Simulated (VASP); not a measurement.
# CdAu (Fm-3m) in VASP: further runs, part 2 of 2

VASP 6.6.1. The steps go on from the part before.

### 5 Single point, PBEsol

This run uses another cell than the first one, of 20.90 Å³/atom, 1.349 times its volume.

Input file INCAR:

```
PREC = Accurate
ENCUT = 520
EDIFF = 1E-6
ISMEAR = 0
SIGMA = 0.1
LREAL = False
LASPH = True
NELM = 60
ALGO = Normal
ISIF = 2
LWAVE = False
LCHARG = False
GGA = PS
NBANDS = 18
```

Input file KPOINTS:

```
Automatic mesh
0
Gamma
  7 7 7
```

Input file POSCAR:

```
CdAu
1.0
    0.0000000000      2.7544547003      2.7544547003
    2.7544547003      0.0000000000      2.7544547003
    2.7544547003      2.7544547003      0.0000000000
Cd Au
1 1
Direct
    0.0000000000      0.0000000000      0.0000000000
    0.5000000000      0.5000000000      0.5000000000
```

Potentials or basis: VASP PAW PBE potentials, release 64 (Cd, Au).

Run with:

```
cat potpaw_PBE.64/Cd/POTCAR potpaw_PBE.64/Au/POTCAR > POTCAR
mpirun -np 1 vasp_std > vasp.out
```

OUTCAR:

```text
PREC = Accurate
   ENCUT = 520
   EDIFF = 1E-6
   ISMEAR = 0
   LREAL = False
   LASPH = True
   NELM = 60
   ISIF = 2
   GGA = PS

 ion  position               nearest neighbor table
   1  0.000  0.000  0.000-   2 2.75   2 2.75   2 2.75   2 2.75   2 2.75   2 2.75
   2  0.500  0.500  0.500-   1 2.75   1 2.75   1 2.75   1 2.75   1 2.75   1 2.75

  LATTYP: Found a face centered cubic cell.
 ALAT       =     5.5089094006

  Lattice vectors:

 A1 = (   0.0000000000,   2.7544547003,   2.7544547003)
 A2 = (   2.7544547003,   0.0000000000,   2.7544547003)
 A3 = (   2.7544547003,   2.7544547003,   0.0000000000)

Analysis of symmetry for initial positions (statically):
=====================================================================
 Subroutine PRICEL returns:
 Original cell was already a primitive cell.

 Routine SETGRP: Setting up the symmetry group for a
 face centered cubic supercell.

 Subroutine GETGRP returns: Found 48 space group operations
 (whereof 48 operations were pure point group operations)
 out of a pool of 48 trial point group operations.

The static configuration has the point symmetry O_h .

Analysis of symmetry for dynamics (positions and initial velocities):
=====================================================================
 Subroutine PRICEL returns:
 Original cell was already a primitive cell.

 Routine SETGRP: Setting up the symmetry group for a
 face centered cubic supercell.

 Subroutine GETGRP returns: Found 48 space group operations
 (whereof 48 operations were pure point group operations)
 out of a pool of 48 trial point group operations.

The dynamic configuration has the point symmetry O_h .

 Subroutine INISYM returns: Found 48 space group operations
 (whereof 48 operations are pure point group operations),
 and found     1 'primitive' translations

----------------------------------------------------------------------------------------

                                     Primitive cell

  volume of cell :      41.7962

  direct lattice vectors                    reciprocal lattice vectors
     0.000000000  2.754454700  2.754454700    -0.181524133  0.181524133  0.181524133
     2.754454700  0.000000000  2.754454700     0.181524133 -0.181524133  0.181524133
     2.754454700  2.754454700  0.000000000     0.181524133  0.181524133 -0.181524133

  length of vectors
     3.895387194  3.895387194  3.895387194     0.314409020  0.314409020  0.314409020

  position of ions in fractional coordinates (direct lattice)
     0.000000000  0.000000000  0.000000000
     0.500000000  0.500000000  0.500000000

  ion indices of the primitive-cell ions
   primitive index   ion index
                 1           1
                 2           2

----------------------------------------------------------------------------------------

 KPOINTS: Automatic mesh

Automatic generation of k-mesh.
 Grid dimensions read from file:
 generate k-points for:    7    7    7

 Generating k-lattice:

  Cartesian coordinates                     Fractional coordinates (reciprocal lattice)
    -0.025932019  0.025932019  0.025932019     0.142857143  0.000000000  0.000000000
     0.025932019 -0.025932019  0.025932019     0.000000000  0.142857143  0.000000000
     0.025932019  0.025932019 -0.025932019     0.000000000  0.000000000  0.142857143

  Length of vectors
     0.044915574  0.044915574  0.044915574

  Shift w.r.t. Gamma in fractional coordinates (k-lattice)
     0.000000000  0.000000000  0.000000000

 Subroutine IBZKPT returns following result:
 ===========================================

 Found     20 irreducible k-points:

 Following reciprocal coordinates:
            Coordinates               Weight
  0.000000  0.000000  0.000000      1.000000
  0.142857  0.000000  0.000000      8.000000
  0.285714  0.000000  0.000000      8.000000
  0.428571  0.000000  0.000000      8.000000
  0.142857  0.142857  0.000000      6.000000
  0.285714  0.142857  0.000000     24.000000
[... 12 lines left out ...]
 -0.428571  0.428571  0.142857     24.000000
 -0.285714  0.428571  0.142857     24.000000
   k-points           NKPTS =     20   k-points in BZ     NKDIM =     20   number of bands    NBANDS=     18
   number of dos      NEDOS =    301   number of ions     NIONS =      2
   total plane-waves  NPLWV =  27000
   dimension x,y,z NGX =    30 NGY =   30 NGZ =   30
   dimension x,y,z NGXF=    60 NGYF=   60 NGZF=   60
   ions per type =               1   1
   NGX,Y,Z   is equivalent  to a cutoff of  12.80, 12.80, 12.80 a.u.
   NGXF,Y,Z  is equivalent  to a cutoff of  25.61, 25.61, 25.61 a.u.
 SYSTEM =  unknown system
   PREC   = accura    normal or accurate (medium, high low for compatibility)
   ISTART =      0    job   : 0-new  1-cont  2-samecut
   ICHARG =      2    charge: 1-file 2-atom 10-const
   ISPIN  =      1    spin polarized calculation?
   LNONCOLLINEAR =      F non collinear calculations
   LSORBIT =      F    spin-orbit coupling
   LASPH  =      T    aspherical Exc in radial PAW
   ENCUT  =  520.0 eV  38.22 Ry    6.18 a.u.   7.24  7.24  7.24*2*pi/ulx,y,z
   NELM   =     60;   NELMIN=  2; NELMDL= -5     # of ELM steps
   EDIFF  = 0.1E-05   stopping-criterion for ELM
   LREAL  =      F    real-space projection
   EDIFFG = 0.1E-04   stopping-criterion for IOM
   NSW    =      0    number of steps for IOM
   IBRION =     -1    ionic relax: 0-MD 1-quasi-New 2-CG
   NFREE  =      0    steps in history (QN), initial steepest desc. (CG)
   ISIF   =      2    stress and relaxation
   ISYM   =      2    0-nonsym 1-usesym 2-fastsym
   POTIM  = 0.5000    time-step for ionic-motion
   TEBEG  =    0.0;   TEEND  =   0.0 temperature during run
   PSTRESS=    0.0 pullay stress
   NELECT =      23.0000    total number of electrons
   NUPDOWN=      -1.0000    fix difference up-down
   EMIN   =  10.00;   EMAX   =-10.00  energy-range for DOS
   EFERMI =   0.00;   METHOD = LEGACY
   ISMEAR =     0;   SIGMA  =   0.10  broadening in eV -4-tet -1-fermi 0-gaus
   EFERMI_NEDOS =   21; number of points for ismear=-14 and -15
   IALGO  =     38    algorithm
   IMIX   =      4    mixing-type and parameters
     AMIX     =   0.40;   BMIX     =  1.00
     AMIX_MAG =   1.60;   BMIX_MAG =  1.00
  volume/ion in A,a.u.               =      20.90       141.03
  Fermi-wavevector in a.u.,A,eV,Ry     =   1.341545  2.535152 24.486978  1.799742
  Thomas-Fermi vector in A             =   2.469770
   LORBIT       =      0    0 simple, 1 ext, 2 COOP (PROOUT), +10 PAW based schemes
   GGA     = PS    functional components
   LHFCALC =     F    Hartree Fock is set to
   AEXX    =    0.0000 exact exchange contribution
   IVDW    =     0    specifies the selected vdW correction
   LEPSILON=     F    determine dielectric tensor
   LRPA    =     F    only Hartree local field effects (RPA)
 non-spin polarized calculation
 Gauss-broadening in eV      SIGMA  =   0.10
  energy-cutoff  :      520.00
  volume of cell :       41.80
 maximum number of plane-waves:      1139
 NGX is ok and might be reduce to    30
   NGX = 15   NGY = 15   NGZ = 15

 number of electron      23.0000005 magnetization

 Free energy of the ion-electron system (eV)
  ---------------------------------------------------
  ext. energy  EPLUGINS =         0.00000000
  ---------------------------------------------------
  free energy    TOTEN  =        -5.06282184 eV

  energy without entropy =       -5.05870218  energy(sigma->0) =       -5.06076201

 E-fermi :   4.6828     XC(G=0): -11.4453

 val. band max:        4.5396998677   @ k =  -0.2857   0.4286   0.1429
 cond. band min:       4.7132204814   @ k =  -0.2857   0.4286   0.1429
 fundamental gap:      0.1735206137
 Fermi energy:         4.6828284596

 k-point     1 :       0.0000    0.0000    0.0000
  band No.  band energies     occupation
      1      -4.4712      2.00000
      2      -4.4712      2.00000
      3      -4.1140      2.00000
      4      -4.1140      2.00000
      5      -4.1140      2.00000
      6      -3.9983      2.00000
[... 10 lines left out ...]
     17      17.0913      0.00000
     18      17.0913      0.00000
[... 379 lines left out ...]
 k-point    20 :      -0.2857    0.4286    0.1429
  band No.  band energies     occupation
      1      -4.4080      2.00000
      2      -4.0806      2.00000
      3      -4.0435      2.00000
      4      -3.9043      2.00000
      5      -3.6724      2.00000
      6      -0.9687      2.00000
[... 10 lines left out ...]
     17      17.0963      0.00000
     18      17.4430      0.00000

------------------------ aborting loop because EDIFF is reached ----------------------------------------

  FORCE on cell =-STRESS in cart. coord.  units (eV):
  Direction    XX          YY          ZZ          XY          YZ          ZX
  --------------------------------------------------------------------------------------
  -------------------------------------------------------------------------------------
  Total        0.1450062      0.1450062      0.1450062     -0.0000000      0.0000000     -0.0000000
  in kB        5.5585341      5.5585341      5.5585341     -0.0000000      0.0000000     -0.0000000
  external PRESSURE =       5.5585341 kB  Pullay stress =       0.0000000 kB

 VOLUME and BASIS-vectors are now :
 -----------------------------------------------------------------------------
  energy-cutoff  :      520.00
  volume of cell :       41.80
      direct lattice vectors                 reciprocal lattice vectors
     0.000000000  2.754454700  2.754454700    -0.181524133  0.181524133  0.181524133
     2.754454700  0.000000000  2.754454700     0.181524133 -0.181524133  0.181524133
     2.754454700  2.754454700  0.000000000     0.181524133  0.181524133 -0.181524133

 POSITION                                       TOTAL-FORCE (eV/Angst)
 -----------------------------------------------------------------------------------
      0.00000      0.00000      0.00000         0.000000     -0.000000      0.000000
      2.75445      2.75445      2.75445        -0.000000      0.000000     -0.000000
 -----------------------------------------------------------------------------------
    total drift:                               -0.000000      0.000000      0.000000

  FREE ENERGIE OF THE ION-ELECTRON SYSTEM (eV)
  ---------------------------------------------------
  free  energy   TOTEN  =        -5.0628218422 eV

  energy  without entropy=       -5.0587021845  energy(sigma->0) =       -5.06076201
```

stdout:

```text
POSCAR found type information on POSCAR CdAu
 POSCAR found :  2 types and       2 ions
 scaLAPACK will be used
 -----------------------------------------------------------------------------
|                                                                             |
|                                                                             |
|     You enforced a specific xc type in the INCAR file but a different       |
|     I HOPE YOU KNOW WHAT YOU ARE DOING!                                     |
|                                                                             |
 -----------------------------------------------------------------------------

 LDA part: xc-table for (Slater+PW92), standard interpolation
 POSCAR, INCAR and KPOINTS ok, starting setup
 FFT: planning ... GRIDC
 FFT: planning ... GRID_SOFT
 FFT: planning ... GRID
 WAVECAR not read
 entering main loop
```

It took 30 s on 1 thread of Intel Xeon 6975P-C, shared host; peak memory 0.17 GiB.

Results:

```yaml
Free_energy: -5.0628 eV
Pressure: 0.6 GPa
```

Caveat: the PAW data sets were made with another functional, which shifts forces and pressure a little; spin-orbit coupling is left out, which moves the levels of the heavy elements.

### 6 Summary

```csv
cell,gap on the mesh (eV),pressure (GPa)
"a = 3.525 Å, angles 60.0°, 2 atoms",none,62.5
"a = 3.600 Å, angles 60.0°, 2 atoms",none,41.8
"a = 3.705 Å, angles 60.0°, 2 atoms",none,21.2
"a = 3.895 Å, angles 60.0°, 2 atoms",none,0.6
```

Alike in all rows: task single point; level PBEsol; potentials or basis VASP PAW PBE potentials, release 64 (Cd, Au); no spin polarisation; k mesh 7 × 7 × 7; cutoff (eV) 520; smearing gaussian 0.1 eV.

Caveats: the PAW data sets were made with another functional, which shifts forces and pressure a little; spin-orbit coupling is left out, which moves the levels of the heavy elements.

Total energies depend on the potentials used, so only differences within one code and one set of settings carry meaning.
